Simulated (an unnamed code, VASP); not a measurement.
## Cross-check of Al19As19H30 (H-capped AlAs nanowire along [111]) between VASP and the unnamed code

One calculation is typed for both programs; each brings its own data sets. How far apart do they land? Of the first pair: The structure shown is the start of the unnamed-code relaxation below; VASP solves that cell, so the two are compared at the walk's first step.

Calculated with the unnamed code; plane waves, with VASP 6.6.1 beside it; PBE.

### Step 1. The starting structure

The cell holds 68 atoms: 19 Al, 19 As and 30 H. Its edges and angles: a = 19.586 Å, b = 21.167 Å, c = 9.805 Å, α = 90.0°, β = 90.0°, γ = 90.0°. It derives from AlAs (zinc-blende). As first built, before any earlier steps moved the atoms or strained the cell (in the runner's words): diamond section of size parameter 6.53 A cut from zinc-blende AlAs (a = 5.661 A) along [111], 1 periods, broken bonds capped with H. Vacuum lies along a and b. The structure's axis is c.

### Step 2. The unnamed code: relaxation, PBE

The unnamed code runs on its PAW soft_1 files.

The two programs are compared at the cell with which this relaxation starts, whose forces are those of its first step.

File input.yaml:

```yaml
crystal:
  lattice:
    - [19.58599, 0.0, 0.0]
    - [0.0, 21.16708, 0.0]
    - [0.0, 0.0, 9.80514]
  atoms:
    - { symbol: Al, position: [0.39817, 0.33622, 0.99643] }
    - { symbol: As, position: [0.39761, 0.33597, 0.24869] }
    - { symbol: Al, position: [0.39699, 0.44625, 0.33115] }
    - { symbol: As, position: [0.39726, 0.44812, 0.58212] }
    - { symbol: Al, position: [0.29671, 0.39292, 0.66586] }
    - { symbol: As, position: [0.29483, 0.39221, 0.91272] }
    - { symbol: Al, position: [0.39837, 0.66632, 0.00411] }
    - { symbol: As, position: [0.39739, 0.66453, 0.24847] }
    - { symbol: Al, position: [0.2954, 0.50335, 0.99958] }
    - { symbol: As, position: [0.29562, 0.50213, 0.24911] }
    - { symbol: Al, position: [0.29565, 0.61155, 0.32918] }
    - { symbol: As, position: [0.29659, 0.60934, 0.58186] }
    - { symbol: Al, position: [0.39954, 0.55664, 0.66951] }
    - { symbol: As, position: [0.3982, 0.5553, 0.91523] }
    - { symbol: Al, position: [0.60208, 0.3376, 0.99943] }
    - { symbol: As, position: [0.60323, 0.33612, 0.25114] }
    - { symbol: Al, position: [0.6013, 0.44625, 0.33307] }
    - { symbol: As, position: [0.601, 0.44675, 0.58148] }
    - { symbol: Al, position: [0.50043, 0.28316, 0.33273] }
    - { symbol: As, position: [0.49915, 0.2827, 0.58356] }
    - { symbol: Al, position: [0.49963, 0.39302, 0.66797] }
    - { symbol: As, position: [0.49881, 0.39274, 0.91589] }
    - { symbol: Al, position: [0.6038, 0.66484, 0.99649] }
    - { symbol: As, position: [0.60239, 0.66531, 0.25286] }
    - { symbol: Al, position: [0.49996, 0.50101, 0.99772] }
    - { symbol: As, position: [0.49953, 0.50077, 0.2509] }
    - { symbol: Al, position: [0.50042, 0.6097, 0.33238] }
    - { symbol: As, position: [0.50017, 0.61095, 0.58116] }
    - { symbol: Al, position: [0.49812, 0.72051, 0.66445] }
    - { symbol: As, position: [0.50021, 0.71947, 0.91712] }
    - { symbol: Al, position: [0.60319, 0.55633, 0.66352] }
    - { symbol: As, position: [0.60074, 0.55701, 0.9145] }
    - { symbol: Al, position: [0.70392, 0.39326, 0.66541] }
    - { symbol: As, position: [0.70344, 0.39102, 0.91586] }
    - { symbol: Al, position: [0.70304, 0.50135, 0.00107] }
    - { symbol: As, position: [0.70306, 0.50029, 0.25133] }
    - { symbol: Al, position: [0.70509, 0.61067, 0.33308] }
    - { symbol: As, position: [0.70329, 0.6112, 0.58231] }
    - { symbol: H, position: [0.39893, 0.26653, 0.94709] }
    - { symbol: H, position: [0.3348, 0.30386, 0.30003] }
    - { symbol: H, position: [0.29423, 0.32239, 0.61174] }
    - { symbol: H, position: [0.22965, 0.42582, 0.6109] }
    - { symbol: H, position: [0.23089, 0.35768, 0.96906] }
    - { symbol: H, position: [0.32962, 0.70072, 0.94398] }
    - { symbol: H, position: [0.39838, 0.73426, 0.30096] }
    - { symbol: H, position: [0.22806, 0.53728, 0.94661] }
    - { symbol: H, position: [0.23237, 0.46728, 0.30123] }
    - { symbol: H, position: [0.2319, 0.64546, 0.27709] }
    - { symbol: H, position: [0.2327, 0.57749, 0.63721] }
    - { symbol: H, position: [0.29511, 0.6779, 0.63608] }
    - { symbol: H, position: [0.60287, 0.2674, 0.94983] }
    - { symbol: H, position: [0.66578, 0.30281, 0.30112] }
    - { symbol: H, position: [0.50002, 0.21228, 0.28066] }
    - { symbol: H, position: [0.43741, 0.24935, 0.63614] }
    - { symbol: H, position: [0.56453, 0.24807, 0.63562] }
    - { symbol: H, position: [0.66893, 0.70109, 0.94557] }
    - { symbol: H, position: [0.6008, 0.73354, 0.30017] }
    - { symbol: H, position: [0.43437, 0.75568, 0.61341] }
    - { symbol: H, position: [0.56715, 0.75277, 0.6122] }
    - { symbol: H, position: [0.50063, 0.78712, 0.96919] }
    - { symbol: H, position: [0.70225, 0.32087, 0.61616] }
    - { symbol: H, position: [0.77, 0.42737, 0.61623] }
    - { symbol: H, position: [0.76796, 0.3563, 0.96996] }
    - { symbol: H, position: [0.76928, 0.53509, 0.94591] }
    - { symbol: H, position: [0.7689, 0.46624, 0.30147] }
    - { symbol: H, position: [0.76764, 0.64665, 0.27961] }
    - { symbol: H, position: [0.76842, 0.57717, 0.63341] }
    - { symbol: H, position: [0.70469, 0.67886, 0.63697] }
kpoints:
  mp_grid: { grid: [1, 1, 2] }
hamiltonian:
  xc: pbe
  pseudopotentials: { kind: paw, paw: { folder: soft_1 } }
scf:
  occupations: { method: fermi_dirac, width: 0.025 }
output:
  forces: true
relax:
  f_tol: 0.05
  max_steps: 120
```

Started as:

```console
$ dft run input.yaml --threads 16 --pin off --max-ram 31232MiB --backend cpu --events-out ev --progress --plain --runs-dir out
```

Numbers of over 12 decimals in the logs are rounded to 6 here.

The program printed:

```text
Engine: dft, aarch64-unknown-linux-gnu
Pseudopotentials: kind: paw
Pseudopotential: Al, paw, valence charge 3, recommended cutoff 420 eV (normal), soft_1/Al.paw
Pseudopotential: As, paw, valence charge 15, recommended cutoff 420 eV (normal), soft_1/As.paw
Pseudopotential: H, paw, valence charge 1, recommended cutoff 420 eV (normal), soft_1/H.paw
Functional definition: PBE
  parameter kappa = 0.804
  parameter beta = 0.066725
  exchange = pbe_x(kappa = kappa, mu = beta*pi^2/3)
  correlation = pbe_c(beta = beta)
Crystal: 68 atoms, lattice volume = 4064.997 Å³
Basis set: ecut = 420 eV, 79535 PW (Γ), exchange–correlation on 270×288×144 points (8 copies of the dense FFT grid, shifted against one another)
Bands: 254, of which v1, the nominal top of the filled ones, is band 186 counted from 1 (185 counted from 0)
Symmetry: 1 space group operations
Space group: P1 (ITA 1), of the structure as read, at distance tolerance 1.6e-4 Å
k-points: 2
Non-local potential: Al, projectors of the file, l = 0: 2, l = 1: 2, l = 2: 1
Non-local potential: As, projectors of the file, l = 0: 2, l = 1: 2, l = 2: 3, l = 3: 1
Non-local potential: H, projectors of the file, l = 0: 2, l = 1: 1
PAW form: soft (Blöchl's): semilocal exchange-correlation on the pseudo side does not see the compensation charge
PAW one-centre angular grid: Al, 110 points (default); XC on 64 Gauss nodes
PAW one-centre angular grid: As, 590 points (default); XC on 64 Gauss nodes
PAW one-centre angular grid: H, 110 points (default); XC on 64 Gauss nodes
Initial density: superposition of atomic densities (neutral atoms: chi_scale 0, normalization atom)
Initial wavefunctions: pseudopotential atomic-orbital guess
Functional: x = pbe(κ = 0.804, μ = 0.219515), c = pbe(β = 0.066725)
SCF iter   1: F=—  HF=-102974.505963 eV  |F-HF|=—  |Δ(HF+E_count)|=         —  Δρ=3.12e-2  dr2=4.27e1  ethr=3.10e-3  ⟨swp⟩=7.0  Hψ=2275  notcnv=0  defer=16
preconditioner: auto → Resta (q_TF=auto, 1.831 Å⁻¹)  ε∞=1.7  [insulator: Δε(μ)=3.161 eV  Ē_g=9.523 eV  σ=0.025 eV  W_gap=1.00  n_scr=410 (ndim 8)  ℏωp=7.9 eV  f_vac=0.644  D(μ)=0.00/eV (n_scr^D=0)  ε∞_Penn≈1.7  vacuum switching on, ρ_ref=6.6e-3 e/Å³]
SCF iter   2: F=—  HF=-102962.819564 eV  |F-HF|=—  |Δ(HF+E_count)|=    1.17e1  Δρ=1.30e-2  dr2=7.58e0  ethr=3.10e-3  ⟨swp⟩=3.0  Hψ=760  notcnv=0  defer=123
SCF iter   3: F=—  HF=-102960.991814 eV  |F-HF|=—  |Δ(HF+E_count)|=    1.83e0  Δρ=3.01e-3  dr2=1.50e0  ethr=2.04e-3  ⟨swp⟩=4.0  Hψ=558  notcnv=0  defer=123
SCF iter   4: F=—  HF=-102960.731943 eV  |F-HF|=—  |Δ(HF+E_count)|=   2.60e-1  Δρ=1.34e-3  dr2=1.25e-1  ethr=4.03e-4  ⟨swp⟩=3.0  Hψ=707  notcnv=0  defer=123
SCF iter   5: F=—  HF=-102960.731257 eV  |F-HF|=—  |Δ(HF+E_count)|=   6.86e-4  Δρ=4.72e-4  dr2=1.13e-2  ethr=3.37e-5  ⟨swp⟩=3.5  Hψ=695  notcnv=0  defer=123
SCF iter   6: F=—  HF=-102960.732803 eV  |F-HF|=—  |Δ(HF+E_count)|=   1.55e-3  Δρ=1.55e-4  dr2=1.11e-3  ethr=3.03e-6  ⟨swp⟩=2.0  Hψ=802  notcnv=0  defer=123
SCF iter   7: F=—  HF=-102960.733577 eV  |F-HF|=—  |Δ(HF+E_count)|=   7.74e-4  Δρ=5.22e-5  dr2=3.77e-4  ethr=2.99e-7  ⟨swp⟩=2.0  Hψ=547  notcnv=0  defer=123
SCF iter   8: F=-102960.733615 eV  HF=-102960.733602 eV  |F-HF|=1.26e-5  |Δ(HF+E_count)|=   2.51e-5  Δρ=1.68e-5  dr2=1.19e-5  ethr=1.68e-8  ⟨swp⟩=3.0  Hψ=1616  notcnv=0
SCF 1 converged in 8 iterations: F = -102960.733615 eV  dr2 = 1.19e-5
  greatest PAW one-centre occupation: 0.999 electrons in one spin orbital (limit 2), on the As atom at site 11 (counted from 0), in its partial waves of l = 2
relax step   1: F+E_penalty+E_count = -102960.73361466 eV  Δ(F+E_penalty+E_count) = +0.000e0 eV  max|allowed force component| = 1.121e0 eV/Å  Δτ_max = 0.0000 Å  (8 SCF iters, dr2 threshold 6.25e-5 eV, accepted)
Initial density: handed on by an earlier stage of this run
Initial wavefunctions: those handed on with the density
iter 1 solved again at ethr=4.51e-4 eV; its pass at ethr=3.10e-3 eV (dr2=1.68e0 eV) is discarded
SCF iter   1: F=—  HF=-102963.054720 eV  |F-HF|=—  |Δ(HF+E_count)|=         —  Δρ=6.36e-3  dr2=1.70e0  ethr=4.51e-4  ⟨swp⟩=1.5  Hψ=2010  notcnv=0  defer=115
preconditioner: auto → Resta (q_TF=auto, 1.831 Å⁻¹)  ε∞=1.8  [insulator: Δε(μ)=2.664 eV  Ē_g=8.993 eV  σ=0.025 eV  W_gap=1.00  n_scr=410 (ndim 8)  ℏωp=7.9 eV  f_vac=0.671  D(μ)=0.00/eV (n_scr^D=0)  ε∞_Penn≈1.8  vacuum switching on, ρ_ref=5.9e-3 e/Å³]
SCF iter   2: F=—  HF=-102962.638842 eV  |F-HF|=—  |Δ(HF+E_count)|=   4.16e-1  Δρ=2.93e-3  dr2=2.98e-1  ethr=4.51e-4  ⟨swp⟩=2.0  Hψ=540  notcnv=0  defer=115
SCF iter   3: F=—  HF=-102962.604993 eV  |F-HF|=—  |Δ(HF+E_count)|=   3.38e-2  Δρ=7.32e-4  dr2=9.55e-2  ethr=8.01e-5  ⟨swp⟩=3.5  Hψ=655  notcnv=0  defer=124
SCF iter   4: F=—  HF=-102962.588674 eV  |F-HF|=—  |Δ(HF+E_count)|=   1.63e-2  Δρ=2.95e-4  dr2=4.69e-3  ethr=2.57e-5  ⟨swp⟩=3.0  Hψ=592  notcnv=0  defer=124
[...]
atom  12  As     0.00073215    -0.00096644     0.01038080
  atom  13  Al    -0.00543621     0.00410425    -0.01272343
  atom  14  As     0.00327676    -0.00226032     0.00018996
  atom  15  Al    -0.00055577    -0.00000687     0.00326423
  atom  16  As     0.00081713    -0.00214919    -0.00169286
  atom  17  Al    -0.00252823     0.00228455     0.00363792
  atom  18  As    -0.00049892    -0.00052116     0.00836671
  atom  19  Al     0.00012984    -0.00028521     0.00484177
  atom  20  As     0.00080195     0.00416397     0.00300876
  atom  21  Al    -0.00121001    -0.00754595    -0.01289795
  atom  22  As     0.00148575     0.00465983    -0.00202196
  atom  23  Al    -0.00003352     0.00013853     0.00222826
  atom  24  As     0.00152289     0.00192250    -0.00304727
  atom  25  Al    -0.00036816    -0.00026721    -0.00025488
  atom  26  As     0.00053771     0.00014977    -0.00093745
  atom  27  Al    -0.00045275    -0.00352477     0.00582702
  atom  28  As    -0.00016915     0.00159002     0.00872161
  atom  29  Al     0.00210491    -0.00439018    -0.00729055
  atom  30  As     0.00083392    -0.00627176    -0.00393235
  atom  31  Al     0.00667408     0.00538335    -0.01220089
  atom  32  As    -0.00415236    -0.00287842    -0.00124730
  atom  33  Al    -0.00414922    -0.00017472    -0.00695486
  atom  34  As    -0.00478891     0.00276097    -0.00348001
  atom  35  Al     0.00024804     0.00039175     0.00014867
[...]
atom  61  H      0.00093998     0.00234754     0.00026618
  atom  62  H     -0.00012300     0.00540006     0.00172253
  atom  63  H     -0.00096564     0.00013692     0.00307302
  atom  64  H     -0.00062944     0.00314473    -0.00148855
  atom  65  H     -0.00079594    -0.00195950     0.00149870
  atom  66  H     -0.00026002     0.00060422    -0.00328906
  atom  67  H     -0.00027190    -0.00819160     0.00001483
  atom  68  H     -0.00408370    -0.00184295     0.00049862
  max |Σ_I F_I| component: 2.54e-5 eV/Å
--- Relaxed structure (4 steps of the walk, 4 accepted, 0 SCFs on fresh bases) ---
  F+E_penalty+E_count = -102962.73654418 eV   max|allowed force component| = 1.290e-2 eV/Å
  atoms:
    - { symbol: Al, position: [0.395232, 0.330793, 0.993712] }
    - { symbol: As, position: [0.401593, 0.337649, 0.248297] }
    - { symbol: Al, position: [0.397734, 0.446812, 0.342486] }
    - { symbol: As, position: [0.393976, 0.444755, 0.591998] }
    - { symbol: Al, position: [0.285277, 0.386977, 0.654862] }
    - { symbol: As, position: [0.296732, 0.392856, 0.909386] }
    - { symbol: Al, position: [0.392516, 0.670565, -0.00633862] }
    - { symbol: As, position: [0.395831, 0.661957, 0.248175] }
    - { symbol: Al, position: [0.287883, 0.502831, 0.993615] }
    - { symbol: As, position: [0.297547, 0.504489, 0.248091] }
    - { symbol: Al, position: [0.285629, 0.615849, 0.326485] }
    - { symbol: As, position: [0.297695, 0.608707, 0.580457] }
    - { symbol: Al, position: [0.400873, 0.554213, 0.676459] }
    - { symbol: As, position: [0.395673, 0.557076, 0.925992] }
    - { symbol: Al, position: [0.604377, 0.330778, 0.993819] }
    - { symbol: As, position: [0.597996, 0.337632, 0.248343] }
    - { symbol: Al, position: [0.601962, 0.446779, 0.342557] }
    - { symbol: As, position: [0.605910, 0.444812, 0.592053] }
    - { symbol: Al, position: [0.499783, 0.272410, 0.327088] }
    - { symbol: As, position: [0.500455, 0.285701, 0.581044] }
    - { symbol: Al, position: [0.499945, 0.395723, 0.676522] }
    - { symbol: As, position: [0.499806, 0.390123, 0.926087] }
    - { symbol: Al, position: [0.607212, 0.670514, 0.993703] }
    - { symbol: As, position: [0.603966, 0.661917, 0.248195] }
    - { symbol: Al, position: [0.499851, 0.501416, 1.002806] }
    - { symbol: As, position: [0.499856, 0.501359, 0.254424] }
    - { symbol: Al, position: [0.499893, 0.610465, 0.342478] }
    - { symbol: As, position: [0.499817, 0.614516, 0.591983] }
    - { symbol: Al, position: [0.501620, 0.730529, 0.654844] }
    - { symbol: As, position: [0.499891, 0.718408, 0.909348] }
    - { symbol: Al, position: [0.598815, 0.554249, 0.676498] }
    - { symbol: As, position: [0.604051, 0.557019, 0.926050] }
    - { symbol: Al, position: [0.713456, 0.385225, 0.655030] }
    - { symbol: As, position: [0.702912, 0.392776, 0.909522] }
    - { symbol: Al, position: [0.711814, 0.502776, -0.00627444] }
    - { symbol: As, position: [0.702174, 0.504457, 0.248274] }
    - { symbol: Al, position: [0.714135, 0.615819, 0.326766] }
    - { symbol: As, position: [0.701322, 0.609926, 0.580741] }
    - { symbol: H, position: [0.395944, 0.259355, 0.942119] }
    - { symbol: H, position: [0.338979, 0.304557, 0.305884] }
    - { symbol: H, position: [0.293802, 0.315724, 0.602561] }
    - { symbol: H, position: [0.223177, 0.430057, 0.603324] }
    - { symbol: H, position: [0.234522, 0.359705, 0.968985] }
    - { symbol: H, position: [0.325313, 0.705812, 0.942317] }
    - { symbol: H, position: [0.396071, 0.728668, 0.305812] }
    - { symbol: H, position: [0.221345, 0.539109, 0.942161] }
    - { symbol: H, position: [0.235217, 0.470951, 0.305708] }
    - { symbol: H, position: [0.218538, 0.651785, 0.278903] }
    - { symbol: H, position: [0.234149, 0.579212, 0.641520] }
    - { symbol: H, position: [0.291276, 0.673702, 0.644038] }
    - { symbol: H, position: [0.603534, 0.259335, 0.942281] }
    - { symbol: H, position: [0.660572, 0.304509, 0.306029] }
    - { symbol: H, position: [0.499698, 0.200670, 0.279490] }
    - { symbol: H, position: [0.442835, 0.248120, 0.644771] }
    - { symbol: H, position: [0.559911, 0.249603, 0.641965] }
    - { symbol: H, position: [0.674454, 0.705637, 0.942188] }
    - { symbol: H, position: [0.603632, 0.728614, 0.305914] }
    - { symbol: H, position: [0.431735, 0.760623, 0.600410] }
    - { symbol: H, position: [0.573982, 0.757400, 0.605393] }
    - { symbol: H, position: [0.500013, 0.784826, 0.968968] }
    - { symbol: H, position: [0.702292, 0.313792, 0.605725] }
    - { symbol: H, position: [0.776684, 0.426021, 0.600597] }
    - { symbol: H, position: [0.764993, 0.359479, 0.969278] }
    - { symbol: H, position: [0.778394, 0.538965, 0.942211] }
    - { symbol: H, position: [0.764491, 0.470870, 0.305816] }
    - { symbol: H, position: [0.781347, 0.651547, 0.279136] }
    - { symbol: H, position: [0.765444, 0.582975, 0.644769] }
    - { symbol: H, position: [0.705048, 0.675727, 0.641209] }
```

It took 39 s on 16 threads of Arm Neoverse V2, shared host; peak memory 9.6 GiB.

[end of part 1 of 3]

[Lines on the potential files, build, host, timing and source positions are cut from VASP's logs without a mark.]

[Logs are printed without paths, hosts, clocks, repeated set-up lines and the standing remarks that a program may print on its own settings, such as how far it seeks lower states.]

[Hosts, paths, dates, database ids (printed as entryN), source tags and the programs' standing remarks are cut or masked in the printed files.]

[VASP runs that did not converge can be left out without a line of their own.]
